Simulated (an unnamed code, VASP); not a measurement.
## Cross-check of NiS2 (1T-NiS2 monolayer) between VASP and the unnamed code

Aim: how closely do two programs agree when they are given the same cell, functional and k mesh? Of the first pair: The structure shown is the start of the unnamed-code relaxation below; VASP solves that cell, so the two are compared at the walk's first step.

Program: the unnamed code. Level of theory: plane waves, with VASP 6.6.1 beside it; PBE with D3(BJ). Results are calculated unless marked as measured.

**1. Starting point**

The cell holds 3 atoms: 2 S and 1 Ni. Its edges and angles: a = 3.350 Å, b = 3.350 Å, c = 27.875 Å, α = 90.0°, β = 90.0°, γ = 120.0°. Vacuum lies along c. The height across the vacuum is the one that the program set for its solve, not the one typed.

**2. The unnamed code: relaxation, PBE with D3(BJ)**

The unnamed code runs on its default PAW (the set named soft_2) files.

The two programs are compared at the cell with which this relaxation starts, whose forces are those of its first step.

The input, input.yaml:

```yaml
crystal:
  lattice:
    - [3.35, 0.0, 0.0]
    - [-1.675, 2.9011851027, 0.0]
    - [0.0, 0.0, 20.0374127384]
  atoms:
    - { symbol: S, position: [0.6666666667, 0.3333333333, 0.4491597851] }
    - { symbol: Ni, position: [0.0, 0.0, 0.5] }
    - { symbol: S, position: [0.3333333333, 0.6666666667, 0.5508402149] }
  periodic: [true, true, false]
kpoints:
  mp_grid: { grid: [12, 12, 1] }
hamiltonian:
  xc: pbe
  dispersion: d3bj
scf:
  occupations: { method: fermi_dirac, width: 0.05 }
  convergence: { dr2_threshold: 1.0e-09 }
relax:
  f_tol: 0.004
  max_steps: 90
  cell: {}
output:
  write_potential: true
  write_density: true
  volumetric_format: npy
```

The run is started by

```bash
$ dft run input.yaml --threads 2 --pin off --max-ram 3072MiB --backend cpu --events-out ev --progress --plain --runs-dir out
```

Numbers of over 12 decimals in the logs are rounded to 6 here.

The program printed:

```text
Warning: crystal.periodic: the lattice vector that does not repeat stood 0.000° off the slab's normal, 20.037 Å along it as the deck builds it. The run solves the slab on a vector along the normal, 27.875 Å long, with every atom where it was (on the deck's vector they left 18.00 Å outside them, and the widest stretch free of ions among them is 1.02 Å). A fractional position that the run reports is one of the run's ce [...]
Warning: relax.cell: scf.convergence.dr2_threshold = 1e-9 eV is looser than the 2.07040329873e-10 eV advised for a relaxation that steers and ends on the stress (1e-10 eV for each atom of the cell: 3, times the square of relax.cell.stress_2d_tol = 0.05 N/m over 12.0 Å (the atoms' height at the walk's start and 5 Å past either face), 4.154e-2 GPa, over a crystal's default 0.05). What an SCF threshold leaves in a stress goes as its square root, and in the free energy as the threshold itself, and one threshold admits the most on a small cell: [figures from the program's tests cut] Set scf.convergence.dr2_threshold to 2.07040329873e-10 eV or tighter. [rest of the remark cut]
crystal.periodic: the lattice vector that does not repeat stood 0.000° off the slab's normal, 20.037 Å along it as the deck builds it. The run solves the slab on a vector along the normal, 27.875 Å long, with every atom where it was (on the deck's vector they left 18.00 Å outside them, and the widest stretch free of ions among them is 1.02 Å). A fractional position that the run reports is one of the run's cell, which [...]
Engine: dft, aarch64-unknown-linux-gnu
Pseudopotentials: kind: paw
Pseudopotential: S, paw, valence charge 6, recommended cutoff 420 eV (normal), S.paw
Pseudopotential: Ni, paw, valence charge 18, recommended cutoff 420 eV (normal), Ni.paw
Functional definition: PBE
  parameter kappa = 0.804
  parameter beta = 0.066725
  exchange = pbe_x(kappa = kappa, mu = beta*pi^2/3)
  correlation = pbe_c(beta = beta)
Crystal: 3 atoms, lattice volume = 270.915 Å³
Basis set: ecut = 420 eV, 5385 PW (Γ), exchange–correlation on 48×48×384 points (8 copies of the dense FFT grid, shifted against one another)
Bands: 19, of which v1, the nominal top of the filled ones, is band 15 counted from 1 (14 counted from 0)
Symmetry: 12 space group operations
Space group: P-3m1 (ITA 164), of the structure as read, at distance tolerance 6.5e-5 Å
k-points: 19 of 144
[...]
Crystal: 3 atoms, lattice volume = 265.474 Å³
iter 1 solved again at ethr=2.71e-8 eV; its pass at ethr=3.10e-3 eV (dr2=8.13e-6 eV) is discarded
SCF iter   1: F=—  HF=-7645.267942 eV  |F-HF|=—  |Δ(HF+E_count)|=         —  Δρ=6.70e-5  dr2=5.64e-6  ethr=2.71e-8  ⟨swp⟩=4.3  Hψ=2919  notcnv=0
preconditioner: auto → none  [insulator: Δε(μ)=0.526 eV  Ē_g=8.635 eV  σ=0.050 eV  W_gap=0.99  n_scr=16 (ndim 8)  ℏωp=10.7 eV  f_vac=0.780  D(μ)=0.02/eV (n_scr^D=0)  ε∞_Penn≈2.5]
SCF iter   2: F=—  HF=-7645.267957 eV  |F-HF|=—  |Δ(HF+E_count)|=   1.50e-5  Δρ=1.01e-4  dr2=2.12e-5  ethr=1.88e-8  ⟨swp⟩=3.0  Hψ=793  notcnv=0
SCF iter   3: F=—  HF=-7645.267954 eV  |F-HF|=—  |Δ(HF+E_count)|=   3.06e-6  Δρ=1.17e-4  dr2=3.05e-5  ethr=1.88e-8  ⟨swp⟩=2.4  Hψ=665  notcnv=0
SCF iter   4: F=—  HF=-7645.267955 eV  |F-HF|=—  |Δ(HF+E_count)|=   1.24e-6  Δρ=3.63e-5  dr2=2.47e-6  ethr=1.88e-8  ⟨swp⟩=2.7  Hψ=594  notcnv=0
SCF iter   5: F=—  HF=-7645.267961 eV  |F-HF|=—  |Δ(HF+E_count)|=   6.10e-6  Δρ=7.79e-6  dr2=1.08e-7  ethr=8.25e-9  ⟨swp⟩=1.6  Hψ=440  notcnv=0
SCF iter   6: F=—  HF=-7645.267961 eV  |F-HF|=—  |Δ(HF+E_count)|=   3.62e-8  Δρ=4.88e-6  dr2=3.79e-8  ethr=3.59e-10  ⟨swp⟩=2.9  Hψ=724  notcnv=0
SCF iter   7: F=—  HF=-7645.267961 eV  |F-HF|=—  |Δ(HF+E_count)|=   3.31e-9  Δρ=2.99e-6  dr2=1.37e-8  ethr=1.26e-10  ⟨swp⟩=1.8  Hψ=497  notcnv=0
SCF iter   8: F=-7645.267961 eV  HF=-7645.267961 eV  |F-HF|=1.26e-10  |Δ(HF+E_count)|=   1.21e-9  Δρ=2.82e-7  dr2=1.75e-10  ethr=3.33e-12  ⟨swp⟩=9.3  Hψ=2956  notcnv=0
SCF 5 converged in 8 iterations: F = -7645.267961 eV  dr2 = 1.75e-10
relax step   5: F+E_penalty+E_count = -7645.26796099 eV  Δ(F+E_penalty+E_count) = -1.739e-5 eV  max|allowed force component| = 5.768e-4 eV/Å  Δτ_max = 0.0006 Å  P = +0.002 N/m  Ω = 265.474 Å³  energy of the carried Pulay correction = +1.646e-4 eV  fix = [c, alpha, beta]  reactions: c +0.000 N/m  (8 SCF iters, accepted)
Initial wavefunctions: pseudopotential atomic-orbital guess (no wavefunctions were taken with the density)
iter 1 solved again at ethr=6.08e-7 eV; its pass at ethr=3.10e-3 eV (dr2=1.82e-4 eV) is discarded
SCF iter   1: F=—  HF=-7645.267812 eV  |F-HF|=—  |Δ(HF+E_count)|=         —  Δρ=6.53e-6  dr2=2.07e-8  ethr=6.08e-7  ⟨swp⟩=5.0  Hψ=4577  notcnv=0
eigensolver tolerance schedule: the retry pair's looser diagonalisation over-reported the residual by 8801.92 of it (diagonalisation noise at an unbounded share of the residual, at the tolerance the schedule requests for it); recorded, not acted on — ethr = c·dr2/N_el stays at c = 1.0e-1
SCF iter   2: F=—  HF=-7645.267833 eV  |F-HF|=—  |Δ(HF+E_count)|=   2.08e-5  Δρ=8.57e-6  dr2=1.32e-7  ethr=6.91e-11  ⟨swp⟩=5.4  Hψ=1319  notcnv=0
SCF iter   3: F=—  HF=-7645.267834 eV  |F-HF|=—  |Δ(HF+E_count)|=   3.07e-7  Δρ=3.84e-5  dr2=3.28e-6  ethr=6.91e-11  ⟨swp⟩=3.3  Hψ=848  notcnv=0  recentre
SCF iter   4: F=—  HF=-7645.267833 eV  |F-HF|=—  |Δ(HF+E_count)|=   3.04e-7  Δρ=1.91e-6  dr2=5.83e-9  ethr=6.91e-11  ⟨swp⟩=4.2  Hψ=951  notcnv=0
SCF iter   5: F=-7645.267833 eV  HF=-7645.267833 eV  |F-HF|=4.98e-10  |Δ(HF+E_count)|=  2.27e-10  Δρ=4.78e-7  dr2=1.53e-10  ethr=3.33e-12  ⟨swp⟩=13.6  Hψ=3352  notcnv=0
SCF 6 converged in 5 iterations: F = -7645.267833 eV  dr2 = 1.53e-10
relax step   6: F+E_penalty+E_count = -7645.26783325 eV  Δ(F+E_penalty+E_count) = +1.277e-4 eV  max|allowed force component| = 4.869e-4 eV/Å  Δτ_max = 0.0000 Å  P = -0.000 N/m  Ω = 265.474 Å³  fix = [c, alpha, beta]  reactions: c -0.000 N/m  stress off target by 1.29e-4 N/m on what of the cell is left free  SCF on the basis re-selected at this cell (its energy is not comparable with the rows above)  (5 SCF iters)
basis re-selected at this cell: Δ(F+E_penalty+E_count) = +1.277e-4 eV, ΔP = -0.002 N/m vs the last step (what re-selecting the basis moved, of the pressure what is left beyond the Pulay correction that the steps carried, after the strain that the cell walked since its last selection, with what the two solves' SCF thresholds leave and, on support functions, any second-order correction that the steps lacked; it is no m [...]
WARN: The output density's exchange-correlation potential varies sharply where the density is thin. Do not read a vacuum level from v_tot or v_xc, or from such a field of the output density. On a cell that repeats whose density bears no net charge and no dipole along the vacuum's axis use v_es (v_loc + v_h of the components); under efield.dipole_correction with no amplitude use v_es + v_field, which holds any externa [...]
SCF converged after 5 iterations
Free energy (F): -7645.267833 eV
Harris-Foulkes:  -7645.267833 eV  (|F-HF|=4.98e-10)
Internal energy: -7645.267553 eV  (E = F + TS)
E sigma→0 (E₀):  -7645.267693 eV
Entropy (-TS):   -0.000280 eV (-0.093 meV/atom)
Fermi energy:    -5.497612 eV
--- Per-component energies (eV) ---
  E_band       = -872.938002
  E_kinetic    = 494.126427
  E_local      = -55705.725318  (includes V_loc(G=0)·N_el)
  E_nonlocal   = 687.296884
  E_hartree    = 27230.779214
  E_xc         = -278.796575
  E_vxc        = -283.950566  (∫ρ·V_xc dr)
  E_paw        = -2825.444505  (= ΣΔE_a)
  E_vpaw       = -526.244230  (= ΣTr[D̂ρ^β])
  E_aug_tail   = 0.000544  (compensation charges beyond the density's cutoff)
  E_ewald      = 22753.219481
  E_disp       = -0.723705  (pairwise vdW)
  E_smearing   = -0.000280  (= −TS)
  E_closure    = 0.000000  (closes the sum)
  Σ components = -7645.267833   (vs F -7645.267833, Δ=0.00e0)
--- Forces (eV/Å), atoms counted from 1 ---
  atom   1  S      0.00000000     0.00000000     0.00048686
  atom   2  Ni     0.00000000     0.00000000     0.00000000
  atom   3  S      0.00000000    -0.00000000    -0.00048686
  max |Σ_I F_I| component: 4.63e-18 eV/Å
--- 2D stress c σ (N/m, compression-positive) ---
       -0.000129      -0.000000      -0.000000
       -0.000000      -0.000129      -0.000000
       -0.000000      -0.000000      -0.000000
  P = ½ c Tr σ = -0.0001 N/m
--- Band table (eV; the first three rows and the last of 19) ---
  k-point 0: bands = [... 11 lower, -7.1557, -6.5887, -5.7321, -5.7321, -3.8562, -3.8562, -0.5781, -0.4298]
  k-point 1: bands = [... 11 lower, -7.2530, -6.4566, -6.0273, -5.8166, -4.2288, -3.9155, -0.4381, -0.3005]
  k-point 2: bands = [... 11 lower, -7.5421, -6.5387, -6.1649, -6.0853, -4.9502, -4.0169, -0.0705, 0.0284]
  k-point 18: bands = [... 11 lower, -8.7821, -8.0327, -7.2084, -7.2084, -4.9234, -4.9234, 1.1873, 2.8883]
  the weakly bound empty levels are not read free of the cell's end (no_gap_told)
--- Relaxed structure (5 steps of the walk, 5 accepted, 1 SCFs on fresh bases) ---
  F+E_penalty+E_count = -7645.26783325 eV   max|allowed force component| = 4.869e-4 eV/Å   (the final SCF, on the basis selected at the relaxed cell)
  cell:  # Å, volume = 265.4745 Å³
    - [3.316194, 0, 0]
    - [-1.658097, 2.871909, 0]
    - [0, 0, 27.874825]
  atoms:
    - { symbol: S, position: [0.666667, 0.333333, 0.317101] }
    - { symbol: Ni, position: [0, 0, 0.359418] }
    - { symbol: S, position: [0.333333, 0.666667, 0.401735] }
```

The job ended after 79 s (2 threads of Arm Neoverse N1, shared host).

**3. VASP: single point, PBE with D3(BJ), start cell, pair 1**

The same cell, functional, mesh and smearing now go to VASP, with its own data sets.

Lines of VASP's logs that name or quote its potential files are left out.

The input, INCAR:

```
SYSTEM = NiS2
PREC = Accurate
ENCUT = 520
EDIFF = 1E-06
NELM = 120
ISMEAR = -1
SIGMA = 0.05
LREAL = .FALSE.
ALGO = Normal
GGA = PE
IVDW = 12
NBANDS = 17
LASPH = .TRUE.
LORBIT = 11
LWAVE = .FALSE.
LCHARG = .FALSE.
ISIF = 2
LDIPOL = .TRUE.
IDIPOL = 3
DIPOL = 0.5 0.5 0.359
LVHAR = .TRUE.
GGA_COMPAT = .FALSE.
EFERMI = MIDGAP
NELMDL = -8
```

The input, POSCAR:

```
NiS2
1.0
    3.3500000000      0.0000000000      0.0000000000
   -1.6750000000      2.9011850000      0.0000000000
    0.0000000000      0.0000000000     27.8748250000
S Ni
2 1
Direct
    0.6666667241      0.3333334482      0.3228719822
    0.3333332759      0.6666665518      0.3959634904
    0.0000000000      0.0000000000      0.3594177183
```

The input, KPOINTS:

```
Automatic mesh
0
Gamma
12 12 1
0 0 0
```

PAW data sets: S and Ni (PBE family, release 64).

The run is started by

```bash
$ mpirun -np 1 vasp_std
```

The program printed:

```text
[banner, memory and clock lines left out]
running    1 mpi-ranks, on    1 nodes
 distrk:  each k-point on    1 cores,    1 groups
 distr:  one band on    1 cores,    1 groups

 POSCAR found type information on POSCAR S Ni
 POSCAR found :  2 types and       3 ions
 LDA part: xc-table for (Slater+PW92), standard interpolation
 POSCAR, INCAR and KPOINTS ok, starting setup
 FFT: planning ... GRIDC
 FFT: planning ... GRID_SOFT
 FFT: planning ... GRID
 WAVECAR not read
 entering main loop
       N       E                     dE             d eps       ncg     rms          rms(c)
DAV:   1     0.163503920410E+03    0.16350E+03   -0.76444E+03   646   0.955E+02
DAV:   2     0.670525732187E+01   -0.15680E+03   -0.15120E+03   870   0.218E+02
DAV:   3    -0.162828877621E+02   -0.22988E+02   -0.22670E+02   768   0.903E+01
DAV:   4    -0.170464250220E+02   -0.76354E+00   -0.76159E+00   975   0.203E+01
DAV:   5    -0.170599986432E+02   -0.13574E-01   -0.13570E-01  1001   0.244E+00
DAV:   6    -0.170604708878E+02   -0.47224E-03   -0.47221E-03   995   0.392E-01
DAV:   7    -0.170604940769E+02   -0.23189E-04   -0.23185E-04  1042   0.756E-02
DAV:   8    -0.170604950005E+02   -0.92355E-06   -0.92358E-06   937   0.120E-02    0.210E+01
DAV:   9    -0.246242583091E+02   -0.75638E+01   -0.67436E+01   721   0.187E+02    0.376E+01
DAV:  10    -0.171292545207E+02    0.74950E+01   -0.95128E+00   808   0.698E+01    0.190E+01
DAV:  11    -0.144083799031E+02    0.27209E+01   -0.16856E+01   857   0.988E+01    0.779E+00
DAV:  12    -0.140950612802E+02    0.31332E+00   -0.37602E+00   836   0.328E+01    0.222E+00
DAV:  13    -0.141029429372E+02   -0.78817E-02   -0.26230E-01   765   0.399E+00    0.135E+00
DAV:  14    -0.140988116664E+02    0.41313E-02   -0.11268E-02  1091   0.148E+00    0.917E-01
[...]
DAV:  22    -0.140960634892E+02   -0.23943E-04   -0.43057E-06   819   0.243E-02    0.580E-03
DAV:  23    -0.140960764287E+02   -0.12940E-04   -0.10617E-06   675   0.135E-02    0.255E-03
DAV:  24    -0.140960871330E+02   -0.10704E-04   -0.10347E-06   653   0.766E-03    0.411E-03
DAV:  25    -0.140960919108E+02   -0.47778E-05   -0.25031E-07   726   0.363E-03    0.184E-03
DAV:  26    -0.140960940649E+02   -0.21541E-05   -0.79234E-08   692   0.402E-03    0.877E-04
DAV:  27    -0.140960960814E+02   -0.20165E-05   -0.29651E-08   673   0.198E-03    0.623E-04
DAV:  28    -0.140960976443E+02   -0.15629E-05   -0.37782E-08   651   0.635E-04    0.296E-04
DAV:  29    -0.140960981665E+02   -0.52223E-06   -0.10966E-08   637   0.882E-04
   1 F= -.14824216E+02 E0= -.14823878E+02  d E =-.675501E-03
```

(Part 1 of 2 ends here.)

[Lines on the potential files, build, host, timing and source positions are cut from VASP's logs without a mark.]

[Logs are printed without paths, hosts, clocks, repeated set-up lines and the standing remarks that a program may print on its own settings, such as how far it seeks lower states.]

[Hosts, paths, dates, database ids (printed as entryN), source tags and the programs' standing remarks are cut or masked in the printed files.]

[VASP runs that did not converge can be left out without a line of their own.]
